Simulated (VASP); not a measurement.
Method: PBE GGA with D3 dispersion (zero damping), VASP's PBE PAW potentials (set 64) (plane waves; VASP).

The input files of a VASP run:

### POSCAR
```
FeO
1
    4.4916106067     2.4824466788     2.4824466788
    2.4824466788     4.4916106067     2.4824466788
    2.4824466788     2.4824466788     4.4916106067
Fe O
2 2
Direct
  0.0000000000   0.0000000000   0.0000000000
  0.5000000000   0.5000000000   0.5000000000
  0.2500000000   0.2500000000   0.2500000000
  0.7500000000   0.7500000000   0.7500000000
```

File KPOINTS:
```
Automatic
0
gamma
  11 11 11
```

INCAR:
```
SYSTEM=FeO
PREC=Accurate; ENCUT=520; LREAL=F
LASPH=T
EDIFF=1E-6; NELM=100; ALGO=Normal
LMAXMIX=4
ISMEAR=1; SIGMA=0.1
GGA=PE; IVDW=11
MAGMOM=4.0 -4.0 0.0 0.0
ISPIN=2
IBRION=2; NSW=60; ISIF=3
EDIFFG=-0.02
LWAVE=F; LCHARG=F; LORBIT=10
```

POTCAR, in this order: Fe O (PBE.64 set). Program: vasp_std.

Output

OUTCAR:
```
 ion  position               nearest neighbor table
   1  0.000  0.000  0.000-   4 2.13   4 2.13   4 2.13   3 2.13   3 2.13   3 2.13
   2  0.500  0.500  0.500-   3 2.13   3 2.13   3 2.13   4 2.13   4 2.13   4 2.13
   3  0.250  0.250  0.250-   1 2.13   1 2.13   1 2.13   2 2.13   2 2.13   2 2.13
   4  0.750  0.750  0.750-   2 2.13   2 2.13   2 2.13   1 2.13   1 2.13   1 2.13
  LATTYP: Found a trigonal (rhomboedric) cell.
 ALAT       =     5.7008463291
 COS(alpha) =     0.8757912830
 Subroutine PRICEL returns following result:
  LATTYP: Found a trigonal (rhomboedric) cell.
 ALAT       =     3.1848519686
 COS(alpha) =     0.6020282523
 Subroutine GETGRP returns: Found 12 space group operations
The static configuration has the point symmetry D_3d.
The dynamic configuration has the point symmetry D_3d.
The overall configuration has the point symmetry D_3d.
 Subroutine INISYM returns: Found 12 space group operations
 Subroutine IBZKPT returns following result:
 Found    146 irreducible k-points:

 Following reciprocal coordinates:
            Coordinates               Weight
  0.000000  0.000000  0.000000      1.000000
  0.090909 -0.000000 -0.000000      6.000000
  0.181818  0.000000  0.000000      6.000000
  0.272727 -0.000000 -0.000000      6.000000
  0.363636  0.000000  0.000000      6.000000
  0.454545  0.000000 -0.000000      6.000000
  0.090909  0.090909  0.000000      6.000000
  0.181818  0.090909 -0.000000     12.000000
  0.272727  0.090909 -0.000000     12.000000
  0.363636  0.090909  0.000000     12.000000
  0.454545  0.090909 -0.000000     12.000000
 -0.454545  0.090909 -0.000000     12.000000
 -0.363636  0.090909  0.000000     12.000000
 -0.272727  0.090909 -0.000000     12.000000
 -0.181818  0.090909  0.000000     12.000000
 -0.090909  0.090909  0.000000      6.000000
  0.181818  0.181818  0.000000      6.000000
  0.272727  0.181818  0.000000     12.000000
  0.363636  0.181818 -0.000000     12.000000
  0.454545  0.181818 -0.000000     12.000000
 -0.454545  0.181818 -0.000000     12.000000
 -0.363636  0.181818  0.000000     12.000000
 -0.272727  0.181818  0.000000     12.000000
 -0.181818  0.181818  0.000000      6.000000
  0.272727  0.272727 -0.000000      6.000000
  0.363636  0.272727 -0.000000     12.000000
  0.454545  0.272727 -0.000000     12.000000
 -0.454545  0.272727 -0.000000     12.000000
 -0.363636  0.272727 -0.000000     12.000000
 -0.272727  0.272727  0.000000      6.000000
  0.363636  0.363636  0.000000      6.000000
  0.454545  0.363636 -0.000000     12.000000
 -0.454545  0.363636 -0.000000     12.000000
 -0.363636  0.363636  0.000000      6.000000
  0.454545  0.454545  0.000000      6.000000
 -0.454545  0.454545  0.000000      6.000000
  0.090909  0.090909  0.090909      2.000000
  0.181818  0.090909  0.090909      6.000000
  0.272727  0.090909  0.090909      6.000000
  0.363636  0.090909  0.090909      6.000000
   k-points           NKPTS =    146   k-points in BZ     NKDIM =    146   number of bands    NBANDS=     18
   number of dos      NEDOS =    301   number of ions     NIONS =      4
   total plane-waves  NPLWV =  74088
   dimension x,y,z NGX =    42 NGY =   42 NGZ =   42
   dimension x,y,z NGXF=    84 NGYF=   84 NGZF=   84
   ions per type =               2   2
   PREC   = accura    normal or accurate (medium, high low for compatibility)
   ISTART =      0    job   : 0-new  1-cont  2-samecut
   ICHARG =      2    charge: 1-file 2-atom 10-const
   ISPIN  =      2    spin polarized calculation?
   LNONCOLLINEAR =      F non collinear calculations
   LSORBIT =      F    spin-orbit coupling
   INIWAV =      1    electr: 0-lowe 1-rand  2-diag
...
```

**OSZICAR**
```
       N       E                     dE             d eps       ncg     rms          rms(c)
DAV:   1     0.256695974182E+03    0.25670E+03   -0.14045E+04 10616   0.191E+03
DAV:   2     0.666492570095E+01   -0.25003E+03   -0.24145E+03 10572   0.407E+02
DAV:   3    -0.335021476534E+02   -0.40167E+02   -0.38358E+02 15654   0.170E+02
DAV:   4    -0.353558897108E+02   -0.18537E+01   -0.18114E+01 14180   0.368E+01
DAV:   5    -0.353970787475E+02   -0.41189E-01   -0.41087E-01 15032   0.492E+00    0.224E+01
DAV:   6    -0.312573204196E+02    0.41398E+01   -0.66088E+01 16612   0.111E+02    0.251E+01
DAV:   7    -0.299036439123E+02    0.13537E+01   -0.10785E+01 16544   0.717E+01    0.126E+01
DAV:   8    -0.299900777123E+02   -0.86434E-01   -0.14077E+00 11324   0.103E+01    0.774E+00
DAV:   9    -0.299444388217E+02    0.45639E-01   -0.25902E-01 17938   0.115E+01    0.162E+00
DAV:  10    -0.299453334504E+02   -0.89463E-03   -0.78405E-02 14254   0.655E+00    0.452E-01
DAV:  11    -0.299440413178E+02    0.12921E-02   -0.22077E-02 16296   0.224E+00    0.103E-01
DAV:  12    -0.299441333865E+02   -0.92069E-04   -0.12715E-03 10860   0.360E-01    0.706E-02
DAV:  13    -0.299441283472E+02    0.50394E-05   -0.29540E-04 13996   0.243E-01    0.309E-02
DAV:  14    -0.299441239692E+02    0.43780E-05   -0.16214E-05 13382   0.769E-02    0.144E-02
DAV:  15    -0.299441238659E+02    0.10330E-06   -0.65589E-06 10188   0.354E-02
   1 F= -.30569118E+02 E0= -.30568536E+02  d E =-.305691E+02  mag=     0.0000
```

**OUTCAR**
```
------------------------ aborting loop because EDIFF is reached ----------------------------------------
 Edisp (eV)   -0.62499
  FORCE on cell =-STRESS in cart. coord.  units (eV):
  Direction    XX          YY          ZZ          XY          YZ          ZX
  --------------------------------------------------------------------------------------
  Total       0.00865     0.00865     0.00865    -0.01715    -0.01715    -0.01715
  in kB       0.36294     0.36294     0.36294    -0.71989    -0.71989    -0.71989
  external pressure =        0.36 kB  Pullay stress =        0.00 kB
  volume of cell :       38.17
      direct lattice vectors                 reciprocal lattice vectors
     4.491610607  2.482446679  2.482446679     0.367062087 -0.130657381 -0.130657381
     2.482446679  4.491610607  2.482446679    -0.130657381  0.367062087 -0.130657381
     2.482446679  2.482446679  4.491610607    -0.130657381 -0.130657381  0.367062087
 POSITION                                       TOTAL-FORCE (eV/Angst)
 -----------------------------------------------------------------------------------
      0.00000      0.00000      0.00000        -0.000000      0.000000      0.000000
      4.72825      4.72825      4.72825        -0.000000     -0.000000      0.000000
      2.36413      2.36413      2.36413        -0.000000     -0.000000     -0.000000
      7.09238      7.09238      7.09238         0.000000      0.000000      0.000000
 -----------------------------------------------------------------------------------
    total drift:                                0.000000     -0.000000     -0.000000
  FREE ENERGIE OF THE ION-ELECTRON SYSTEM (eV)
  ---------------------------------------------------
  free  energy   TOTEN  =       -30.5691178164 eV

  energy  without entropy=      -30.5673716163  energy(sigma->0) =      -30.56853575

 total charge

# of ion       s       p       d       tot
------------------------------------------
    1        0.302   0.383   6.148   6.833
    2        0.302   0.383   6.148   6.833
    3        1.565   3.429   0.000   4.994
    4        1.565   3.429   0.000   4.994
--------------------------------------------------
tot          3.734   7.625  12.295  23.654

 magnetization (x)

# of ion       s       p       d       tot
------------------------------------------
    1        0.001  -0.007   3.386   3.380
    2       -0.001   0.007  -3.386  -3.380
    3        0.000   0.000   0.000   0.000
    4        0.000   0.000   0.000   0.000
--------------------------------------------------
tot          0.000   0.000   0.000   0.000

 reached required accuracy - stopping structural energy minimisation
```
(Selected blocks of OUTCAR.)

### OUTCAR
```
 val. band max:        6.4274830189   @ k =   0.3636   0.2727   0.0909

 cond. band min:       6.4338041557   @ k =  -0.3636   0.3636   0.0909


 Fermi energy:         6.4309968078

 spin component 1

 k-point     1 :       0.0000    0.0000    0.0000
  band No.  band energies     occupation
      1     -14.1922      1.00000
      2     -13.2465      1.00000
      3      -2.4371      1.00000
      4       1.0941      1.00000
      5       1.0941      1.00000
      6       2.1556      1.00000
      7       2.9238      1.00000
      8       3.3052      1.00000
      9       3.3052      1.00000
     10       3.4168      1.00000
     11       3.4168      1.00000
     12       4.4277      1.00000
     13       4.4277      1.00000
     14       5.9023      1.00000
     15       6.5397     -0.03194
     16       6.5397     -0.03195
     17       7.6535     -0.00000
     18       8.3228     -0.00000

 k-point     2 :       0.0909   -0.0000   -0.0000
  band No.  band energies     occupation
      1     -14.0990      1.00000
      2     -13.2129      1.00000
      3      -2.2721      1.00000
      4       0.9455      1.00000
      5       1.1206      1.00000
      6       1.8968      1.00000
      7       2.5738      1.00000
      8       2.9326      1.00000
      9       3.0156      1.00000
     10       3.4722      1.00000
     11       3.6574      1.00000
     12       4.5231      1.00000
     13       4.6635      1.00000
     14       5.9729      1.00000
     15       6.5074      0.01966
     16       6.6148     -0.01300
     17       8.0255     -0.00000
     18       8.2855     -0.00000

 k-point     3 :       0.1818    0.0000    0.0000
  band No.  band energies     occupation
      1     -13.8412      1.00000
      2     -13.1167      1.00000
      3      -1.8225      1.00000
      4       0.5441      1.00000
      5       1.0432      1.00000
      6       1.1732      1.00000
      7       1.7444      1.00000
...
```

The compound is FeO in the rock salt, AFM-II order structure. It was relaxed first, which changed the volume by -6 %. The start is the result of an earlier pass.
